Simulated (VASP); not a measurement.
Method: AM05 GGA, VASP's PBE PAW potentials (set 64) (plane waves; VASP 6.6.1).

The input files of a VASP run:

File POSCAR:
```
EuS
1.0
  0.0000000000   2.8984207161   2.8984207161
  2.8984207161   0.0000000000   2.8984207161
  2.8984207161   2.8984207161   0.0000000000
Eu S
1 1
Cart
  0.0000000000   0.0000000000   0.0000000000
  2.8984207161   2.8984207161   2.8984207161
```

**INCAR**
```
IBRION = 2   # conjugate gradients
EDIFF = 1E-6
LMAXMIX = 6   # l cut-off of mixed one-centre charges
ISIF = 3
LWAVE = F
LCHARG = F
LREAL = F   # projection in real space or not
GGA = AM   # AM05
NSW = 60
LASPH = T
PREC = Accurate
ENCUT = 520
NELM = 100
SIGMA = 0.05   # width (eV)
EDIFFG = -0.01
ALGO = Normal   # blocked Davidson
ISMEAR = 0
SYSTEM = EuS
```

**KPOINTS**
```
Automatic mesh
0
Gamma
7 7 7
0 0 0
```

POTCAR, in this order: Eu_2 S (PBE.64 set). Program: vasp_std.

What VASP printed:

OSZICAR:
```
       N       E                     dE             d eps       ncg     rms          rms(c)
DAV:   1     0.690332863128E+02    0.69033E+02   -0.59864E+03   456   0.113E+03
DAV:   2    -0.458809769721E+01   -0.73621E+02   -0.69403E+02   640   0.284E+02
DAV:   3    -0.109000742695E+02   -0.63120E+01   -0.62376E+01   706   0.650E+01
DAV:   4    -0.109985980057E+02   -0.98524E-01   -0.98370E-01   704   0.733E+00
DAV:   5    -0.110013680879E+02   -0.27701E-02   -0.27690E-02   694   0.113E+00    0.153E+01
DAV:   6    -0.107802767561E+02    0.22109E+00   -0.67147E-01   696   0.508E+00    0.103E+01
DAV:   7    -0.108008084301E+02   -0.20532E-01   -0.15809E-01   757   0.283E+00    0.246E+00
DAV:   8    -0.108009655505E+02   -0.15712E-03   -0.25514E-02   712   0.110E+00    0.110E-01
DAV:   9    -0.108013781849E+02   -0.41263E-03   -0.71719E-04   558   0.238E-01    0.102E-01
DAV:  10    -0.108017381685E+02   -0.35998E-03   -0.48369E-04   538   0.168E-01    0.548E-02
DAV:  11    -0.108017416359E+02   -0.34673E-05   -0.37953E-05   720   0.493E-02    0.139E-02
DAV:  12    -0.108017428312E+02   -0.11953E-05   -0.35017E-06   572   0.143E-02    0.859E-03
DAV:  13    -0.108017428032E+02    0.27948E-07   -0.34071E-07   371   0.659E-03
   1 F= -.10801743E+02 E0= -.10801743E+02  d E =-.108017E+02
```

File OUTCAR:
```
------------------------ aborting loop because EDIFF is reached ----------------------------------------
  FORCE on cell =-STRESS in cart. coord.  units (eV):
  Direction    XX          YY          ZZ          XY          YZ          ZX
  --------------------------------------------------------------------------------------
  Total        0.0020216      0.0020216      0.0020216      0.0000000      0.0000000     -0.0000000
  in kB        0.0665105      0.0665105      0.0665105      0.0000000      0.0000000     -0.0000000
  external PRESSURE =       0.0665105 kB  Pullay stress =       0.0000000 kB
  volume of cell :       48.70
      direct lattice vectors                 reciprocal lattice vectors
     0.000000000  2.898420716  2.898420716    -0.172507737  0.172507737  0.172507737
     2.898420716  0.000000000  2.898420716     0.172507737 -0.172507737  0.172507737
     2.898420716  2.898420716  0.000000000     0.172507737  0.172507737 -0.172507737
  FREE ENERGIE OF THE ION-ELECTRON SYSTEM (eV)
  ---------------------------------------------------
  free  energy   TOTEN  =       -10.8017428032 eV

  energy  without entropy=      -10.8017428032  energy(sigma->0) =      -10.80174280

 reached required accuracy - stopping structural energy minimisation
```
(Selected blocks of OUTCAR.)

OUTCAR:
```
 val. band max:        2.1545918167   @ k =   0.0000   0.0000   0.0000

 cond. band min:       4.0497576259   @ k =   0.4286   0.4286   0.0000


 Fermi energy:         2.3795317312

 k-point     1 :       0.0000    0.0000    0.0000
  band No.  band energies     occupation
      1     -13.7782      2.00000
      2     -13.7782      2.00000
      3     -13.7782      2.00000
      4      -8.9971      2.00000
      5       2.1546      2.00000
      6       2.1546      2.00000
      7       2.1546      2.00000
      8       6.1413      0.00000
      9       6.1413      0.00000
     10       6.1413      0.00000
     11       6.2538      0.00000

 k-point     2 :       0.1429    0.0000    0.0000
  band No.  band energies     occupation
      1     -13.9126      2.00000
      2     -13.7852      2.00000
      3     -13.7852      2.00000
      4      -8.7638      2.00000
      5       1.3458      2.00000
      6       1.7752      2.00000
      7       1.7752      2.00000
      8       6.1760      0.00000
      9       6.5221      0.00000
     10       6.5221      0.00000
     11       7.2460      0.00000

 k-point     3 :       0.2857    0.0000    0.0000
  band No.  band energies     occupation
      1     -14.1827      2.00000
      2     -13.8008      2.00000
      3     -13.8008      2.00000
      4      -8.2500      2.00000
      5       0.0681      2.00000
      6       1.1353      2.00000
      7       1.1353      2.00000
      8       6.5415      0.00000
      9       7.5480      0.00000
     10       7.5480      0.00000
     11       8.9198      0.00000

 k-point     4 :       0.4286    0.0000    0.0000
  band No.  band energies     occupation
      1     -14.3753      2.00000
      2     -13.8131      2.00000
      3     -13.8131      2.00000
      4      -7.8333      2.00000
      5      -0.7546      2.00000
      6       0.7361      2.00000
      7       0.7361      2.00000
      8       7.4785      0.00000
      9       8.9313      0.00000
...
```

The 4f electrons are frozen in the core of the lanthanide potential, so 4f levels, which can set the real gap, and their magnetism are missing.

The compound is EuS in the rock salt structure. It was relaxed first, which changed the volume by -8 %. The start is the result of an earlier pass.
